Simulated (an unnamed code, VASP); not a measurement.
# Cross-check of TiPbS3 between VASP and the unnamed code, part 2 of 2

Aim: how closely do two programs agree when they are given the same cell, functional and k mesh? The cell is generated by rule, not measured, and may not be a known phase. The cell is taken from a series of runs on this material, whose earlier steps may have relaxed, scaled, displaced or heated it; both programs get it as it stands.

VASP 6.6.1 and the unnamed code.

So far: Starting point; VASP: relaxation of cell and atoms, PBEsol.

The structure was built from a prototype and need not be the compound's stable phase.

### 3. The unnamed code: relaxation of cell and atoms, PBEsol

Level of this step: the unnamed code beside VASP: Kohn-Sham DFT, plane waves, PBEsol (unnamed code).

The unnamed code runs on its default PAW (the set named soft_2) files.

The same cell, functional, mesh and smearing now go to the unnamed code, which takes its cutoff from its data sets.

The input, input.yaml:

```yaml
crystal:
  lattice:
    - [4.9302, 0.0, 0.0]
    - [0.0, 4.9302, 0.0]
    - [0.0, 0.0, 4.9302]
  atoms:
    - { symbol: Pb, position: [0.0, 0.0, 0.0] }
    - { symbol: Ti, position: [0.5, 0.5, 0.5] }
    - { symbol: S, position: [0.5, 0.5, 0.0] }
    - { symbol: S, position: [0.5, 0.0, 0.5] }
    - { symbol: S, position: [0.0, 0.5, 0.5] }
kpoints:
  mp_grid: { grid: [4, 4, 4] }
hamiltonian:
  xc: pbesol
scf:
  occupations: { method: fermi_dirac, width: 0.02 }
relax:
  f_tol: 0.01
  max_steps: 80
  cell: {}
```

Run with:

```
$ dft run input.yaml --threads 4 --pin off --max-ram 9216MiB --backend cpu --events-out ev --progress --plain --runs-dir out
```

Numbers of over 12 decimals in the logs are rounded to 6 here.

Output:

```text
Engine: dft, aarch64-unknown-linux-gnu
Pseudopotentials: kind: paw
Pseudopotential: Pb, paw, valence charge 14, recommended cutoff 420 eV (normal), Pb.paw
Pseudopotential: Ti, paw, valence charge 12, recommended cutoff 420 eV (normal), Ti.paw
Pseudopotential: S, paw, valence charge 6, recommended cutoff 420 eV (normal), S.paw
Functional definition: PBEsol
  exchange = pbesol_x
  correlation = pbesol_c
Crystal: 5 atoms, lattice volume = 119.838 Å³
Basis set: ecut = 420 eV, 2325 PW (Γ), exchange–correlation on 72×72×72 points (8 copies of the dense FFT grid, shifted against one another)
Bands: 27, of which v1, the nominal top of the filled ones, is band 22 counted from 1 (21 counted from 0)
Symmetry: 48 space group operations
Space group: Pm-3m (ITA 221), of the structure as read, at distance tolerance 4.9e-5 Å
k-points: 10 of 64
Non-local potential: Pb, projectors of the file, l = 0: 2, l = 1: 2, l = 2: 2, l = 3: 2
Non-local potential: Ti, projectors of the file, l = 0: 3, l = 1: 2, l = 2: 3, l = 3: 1
Non-local potential: S, projectors of the file, l = 0: 2, l = 1: 2, l = 2: 2
PAW form: soft (Blöchl's): semilocal exchange-correlation on the pseudo side does not see the compensation charge
PAW frozen core: Pb, regenerated for the run's functional, and the local potential with it (the file was generated under x = pbe(κ = 0.804, μ = 0.219515), c = pbe(β = 0.066725))
PAW frozen core: Ti, regenerated for the run's functional, and the local potential with it (the file was generated under x = pbe(κ = 0.804, μ = 0.219515), c = pbe(β = 0.066725))
PAW frozen core: S, regenerated for the run's functional, and the local potential with it (the file was generated under x = pbe(κ = 0.804, μ = 0.219515), c = pbe(β = 0.066725))
PAW one-centre angular grid: Pb, 590 points (default); XC on 64 Gauss nodes
PAW one-centre angular grid: Ti, 590 points (default); XC on 64 Gauss nodes
PAW one-centre angular grid: S, 110 points (default); XC on 64 Gauss nodes
Initial density: superposition of atomic densities (neutral atoms: chi_scale 0, normalization atom), corrected by the library's trained network
Initial wavefunctions: pseudopotential atomic-orbital guess
Functional: x = pbesol(κ = 0.804, μ = 0.123457), c = pbesol(β = 0.046)
SCF iter   1: F=—  HF=-16887.081236 eV  |F-HF|=—  |Δ(HF+E_count)|=         —  Δρ=8.32e-3  dr2=1.67e-1  ethr=1.77e-3  ⟨swp⟩=6.9  Hψ=1290  notcnv=0
preconditioner: auto → Resta (q_TF=auto, 2.309 Å⁻¹)  ε∞=5.2  [insulator: Δε(μ)=0.102 eV  Ē_g=9.884 eV  σ=0.020 eV  W_gap=0.85  n_scr=26 (ndim 8)  ℏωp=20.4 eV  f_vac=0.000  D(μ)=1.79/eV (n_scr^D=6)  ε∞_Penn≈5.2]
SCF iter   2: F=—  HF=-16887.067108 eV  |F-HF|=—  |Δ(HF+E_count)|=   1.41e-2  Δρ=2.88e-3  dr2=1.76e-2  ethr=3.79e-4  ⟨swp⟩=1.0  Hψ=350  notcnv=0
preconditioner: auto → Kerker (q_TF=auto, 2.309 Å⁻¹)  [metal: Δε(μ)=0.030 eV  Ē_g=9.920 eV  σ=0.020 eV  W_gap=0.35  n_scr=26 (ndim 8)  ℏωp=20.4 eV  f_vac=0.000  D(μ)=6.67/eV (n_scr^D=80)]
SCF iter   3: F=—  HF=-16887.065647 eV  |F-HF|=—  |Δ(HF+E_count)|=   1.46e-3  Δρ=1.27e-3  dr2=2.71e-3  ethr=4.00e-5  ⟨swp⟩=2.0  Hψ=301  notcnv=0  defer=6
SCF iter   4: F=—  HF=-16887.065891 eV  |F-HF|=—  |Δ(HF+E_count)|=   2.45e-4  Δρ=2.01e-3  dr2=9.07e-3  ethr=6.16e-6  ⟨swp⟩=2.0  Hψ=366  notcnv=0  defer=6  recentre
SCF iter   5: F=—  HF=-16887.065506 eV  |F-HF|=—  |Δ(HF+E_count)|=   3.85e-4  Δρ=4.07e-4  dr2=3.58e-4  ethr=6.16e-6  ⟨swp⟩=1.2  Hψ=267  notcnv=0  defer=6
SCF iter   6: F=—  HF=-16887.065497 eV  |F-HF|=—  |Δ(HF+E_count)|=   9.30e-6  Δρ=6.46e-5  dr2=1.12e-5  ethr=8.14e-7  ⟨swp⟩=1.0  Hψ=264  notcnv=0  defer=6
SCF iter   7: F=—  HF=-16887.065568 eV  |F-HF|=—  |Δ(HF+E_count)|=   7.14e-5  Δρ=7.02e-5  dr2=1.25e-5  ethr=2.54e-8  ⟨swp⟩=1.3  Hψ=271  notcnv=0  defer=6
SCF iter   8: F=—  HF=-16887.065568 eV  |F-HF|=—  |Δ(HF+E_count)|=   4.31e-7  Δρ=2.33e-5  dr2=1.40e-6  ethr=2.54e-8  ⟨swp⟩=1.0  Hψ=264  notcnv=0  defer=6
SCF iter   9: F=-16887.065568 eV  HF=-16887.065568 eV  |F-HF|=8.27e-9  |Δ(HF+E_count)|=   5.10e-8  Δρ=2.19e-6  dr2=1.11e-8  ethr=2.27e-10  ⟨swp⟩=3.0  Hψ=923  notcnv=0
SCF 1 converged in 9 iterations: F = -16887.065568 eV  dr2 = 1.11e-8
  greatest PAW one-centre occupation: 0.999 electrons in one spin orbital (limit 2), on the Ti atom at site 1 (counted from 0), in its partial waves of l = 0
relax step   1: F+E_penalty+E_count = -16887.06556750 eV  Δ(F+E_penalty+E_count) = +0.000e0 eV  max|allowed force component| = 5.117e-29 eV/Å  Δτ_max = 0.0000 Å  P = -9.125 GPa  Ω = 119.838 Å³  (9 SCF iters, dr2 threshold 1.00e-7 eV, accepted)
[...]
relax step   2: F+E_penalty+E_count = -16887.59582097 eV  Δ(F+E_penalty+E_count) = -5.303e-1 eV  max|allowed force component| = 1.258e-29 eV/Å  Δτ_max = 0.0000 Å  P = +0.221 GPa  Ω = 103.214 Å³  energy of the carried Pulay correction = +1.050e-3 eV  (7 SCF iters, dr2 threshold 5.00e-7 eV, accepted)
[...]
relax step   3: F+E_penalty+E_count = -16887.59596794 eV  Δ(F+E_penalty+E_count) = -1.470e-4 eV  max|allowed force component| = 6.232e-30 eV/Å  Δτ_max = 0.0000 Å  P = -0.060 GPa  Ω = 103.554 Å³  energy of the carried Pulay correction = +1.027e-3 eV  (6 SCF iters, dr2 threshold 1.22e-7 eV, accepted)
[...]
relax step   4: F+E_penalty+E_count = -16887.59598654 eV  Δ(F+E_penalty+E_count) = -1.860e-5 eV  max|allowed force component| = 7.534e-30 eV/Å  Δτ_max = 0.0000 Å  P = -0.000 GPa  Ω = 103.481 Å³  energy of the carried Pulay correction = +1.032e-3 eV  (6 SCF iters, dr2 threshold 9.00e-9 eV, accepted)
[...]
relax step   5: F+E_penalty+E_count = -16887.59498137 eV  Δ(F+E_penalty+E_count) = +1.005e-3 eV  max|allowed force component| = 4.431e-30 eV/Å  Δτ_max = 0.0000 Å  P = +0.001 GPa  Ω = 103.481 Å³  stress off target by 7.32e-4 GPa  SCF on the basis re-selected at this cell (its energy is not comparable with the rows above)  (6 SCF iters)
basis re-selected at this cell: Δ(F+E_penalty+E_count) = +1.005e-3 eV, ΔP = +0.001 GPa vs the last step (what re-selecting the basis moved, of the pressure what is left beyond the Pulay correction that the steps carried, after the strain that the cell walked since its last selection, with what the two solves' SCF thresholds leave and, on support functions, any second-order correction that the steps lacked; it is no measure of the basis error at this ecutwfc). The dense FFT grid was sized anew with the basis: this SCF ran on 32×32×32 points, the steps before it on 36×36×36, so part of this shift can come from that change (see relax.cell in the input reference). [rest of the remark cut]
SCF converged after 6 iterations
Free energy (F): -16887.594981 eV
Harris-Foulkes:  -16887.594981 eV  (|F-HF|=0.00e0)
Internal energy: -16887.592090 eV  (E = F + TS)
E sigma→0 (E₀):  -16887.593536 eV
Entropy (-TS):   -0.002891 eV (-0.578 meV/atom)
Fermi energy:    8.933846 eV
--- Per-component energies (eV) ---
  E_band       = -239.439967
  E_kinetic    = 880.035828
  E_local      = -2490.882532  (includes V_loc(G=0)·N_el)
  E_nonlocal   = 445.605370
  E_hartree    = 979.201640
  E_xc         = -605.605100
  E_vxc        = -518.151217  (∫ρ·V_xc dr)
  E_paw        = -13027.033932  (= ΣΔE_a)
  E_vpaw       = -514.450836  (= ΣTr[D̂ρ^β])
  E_aug_tail   = 0.000163  (compensation charges beyond the density's cutoff)
  E_ewald      = -3069.300876
  E_core_change = 0.387349  (= ΣΔE_core)
  E_smearing   = -0.002891  (= −TS)
  E_closure    = -0.000000  (closes the sum)
  Σ components = -16887.594981   (vs F -16887.594981, Δ=0.00e0)
--- Forces (eV/Å), atoms counted from 1 ---
  atom   1  Pb     0.00000000     0.00000000     0.00000000
  atom   2  Ti    -0.00000000    -0.00000000     0.00000000
  atom   3  S      0.00000000     0.00000000    -0.00000000
  atom   4  S      0.00000000    -0.00000000    -0.00000000
  atom   5  S     -0.00000000    -0.00000000    -0.00000000
  max |Σ_I F_I| component: 4.14e-30 eV/Å
--- Stress (GPa, compression-positive) ---
        0.000732      -0.000000       0.000000
       -0.000000       0.000732      -0.000000
        0.000000      -0.000000       0.000732
  P = ⅓ Tr σ = 0.0007 GPa (0.007 kbar)
--- Relaxed structure (4 steps of the walk, 4 accepted, 1 SCFs on fresh bases) ---
  F+E_penalty+E_count = -16887.59498137 eV   max|allowed force component| = 4.431e-30 eV/Å   (the final SCF, on the basis selected at the relaxed cell)
  cell:  # Å, volume = 103.4810 Å³
    - [4.694833, 0, 0]
    - [0, 4.694833, 0.0]
    - [0, 0.0, 4.694833]
  atoms:
    - { symbol: Pb, position: [0, 0, 0] }
    - { symbol: Ti, position: [0.5, 0.5, 0.5] }
    - { symbol: S, position: [0.5, 0.5, 0] }
    - { symbol: S, position: [0.5, 0, 0.5] }
    - { symbol: S, position: [0, 0.5, 0.5] }
```

The job ended after 4.3 s (4 threads of Arm Neoverse V1, shared host; peak memory 0.45 GiB).

In the SCF lines HF is the Harris–Foulkes energy and dr2 the Hartree energy of the density residual, in eV; the loop may stop once dr2 is under the threshold and the program's other checks hold. Hψ counts applications of the Hamiltonian.

### 4. Differences

Known differences besides the potentials themselves: the cutoff is 420 eV in the unnamed code and 600 eV in VASP; the unnamed code makes its cores anew for this functional, VASP keeps those of its PBE data sets; the unnamed code adds a Pulay correction to the stress that steers its cell, VASP none. Total energies have different zeros and are not compared.

Both answers:

```
                                         quantity  unnamed   VASP  difference
                                      volume (Å³)  103.48  103.55     -0.07 %
edge a after relaxation, in the typed setting (Å)   4.695   4.696     -0.02 %
```

### 5. Outcome

| Item | Value |
| --- | --- |
| difference in volume (relaxation of cell and atoms, PBEsol) | -0.071 % |

The difference in volume is -0.071 % (relaxation of cell and atoms, PBEsol), within the 1.2 % picked in this series as the mark of a large difference, as far as the stopping tolerances let one tell. Such differences can come from data sets, numerical settings and the points named under the comparisons, not from the functional's error against experiment.

[Lines on the potential files, build, host, timing and source positions are cut from VASP's logs without a mark.]

[Logs are printed without paths, hosts, clocks, repeated set-up lines and the standing remarks that a program may print on its own settings, such as how far it seeks lower states.]

[Hosts, paths, dates, database ids (printed as entryN), source tags and the programs' standing remarks are cut or masked in the printed files.]

[VASP runs that did not converge can be left out without a line of their own.]
